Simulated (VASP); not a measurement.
A 63-atom supercell of AlAs (zinc blende) holds As vacancy in charge state +1. It is relaxed twice in PBE, with the total moment held at 0 (without spin polarisation) and at 2 μB. All values below come from single-point runs at these geometries with the HSE06 screened hybrid, VASP's PBE PAW potentials (set 64) (plane waves; VASP). Run with PREC = Normal, LREAL = Auto, ISYM = 0, NELECT = 250.0, EDIFF = 1E-5, 400 eV cut-off, 1×1×1 Γ-centred mesh, Gaussian smearing of 0.050 eV, potentials Al As.

The cell is charged, with a uniform compensating background. The supercell is sampled at Γ alone, which is coarse: total energies, pressure and levels can be off, energies of defects by several tenths of an eV.

**Question.** Which spin state lies lower, and by how much?

**Answer.** The state with 0 μB lies lower, by 2.10 eV.

The cell is a supercell with a defect, built from AlAs (zinc blende). The cell's shape and the atoms' positions come from PBE, and weren't relaxed further in HSE06.
